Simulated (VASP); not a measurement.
Input:

```
InSb
1.0
    6.63386     0.00000     0.00000
    0.00000     4.69085     0.00000
    0.00000     0.00000    24.73786
In Sb
4 4
Cartesian
  6.30146   0.00000  15.29263
  3.50642   2.34542  13.69829
  0.18949   0.00000  11.03956
  2.98453   2.34542   9.44522
  1.83484   0.00000  13.44569
  4.94193   2.34542  16.19584
  1.62500   0.00000   8.54202
  5.15177   2.34542  11.29217
```

These are PBE GGA, VASP's PBE PAW potentials (set 64) (plane waves; VASP 6.6.1) values and carry that method's errors. Numerical set-up: PREC = Normal, 400 eV cut-off, 3×4×1 Γ-centred mesh, Gaussian smearing of 0.050 eV, potentials In_d Sb.

Unless said otherwise, spin-orbit coupling is left out, though it shifts the bands of the heavy elements here.

**Question.** What does the run give for the energy per atom (σ→0), band gap (on the k-mesh) with the smallest direct gap where there is one?

**Answer.** 
```json
{
 "band gap (on the k-mesh)": "0.70 eV",
 "smallest direct gap (on the k-mesh)": "0.70 eV",
 "energy per atom (σ→0)": "-3294 meV/atom"
}
```

Total energies compare only between runs with the same potentials, cut-off and functional.

The cell is a thin slab with vacuum, built from InSb (zinc blende): (110) face.
